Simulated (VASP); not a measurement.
Data:

```
Cd
1.0
    2.95847     0.00000     0.00000
   -1.47924     2.56211     0.00000
    0.00000     0.00000     5.88593
Cd
2
Cartesian
  0.04122   1.67501   1.41648
  1.43801   0.88710   4.46945
```

Method: PBE GGA, VASP's PBE PAW potentials (set 64) (plane waves; VASP 6.6.1). Settings: 300 eV cut-off, 9×9×4 Γ-centred mesh, Fermi-Dirac smearing of 0.10 eV, potentials Cd.

At this cut-off the stress carries a Pulay error, which pulls relaxed volumes low.

Problem. Give the force on each atom (eV/Å).

Solution. 
| atom | Fx | Fy | Fz |
|---|---|---|---|
| Cd1 | -0.021 | 0.015 | 0.186 |
| Cd2 | 0.021 | -0.015 | -0.186 |

Problem. Give the stress tensor in GPa (positive for a compressed cell).

Solution. 
```
 2.11   0.11  -0.07
 0.11   2.31   0.05
-0.07   0.05   2.99
```
The pressure is its mean diagonal, 2.47 GPa.

The structure comes from a computed database's Cd entry; how it stands against other phases isn't given here. The cell was not relaxed at this level, atoms are displaced from their ideal sites.
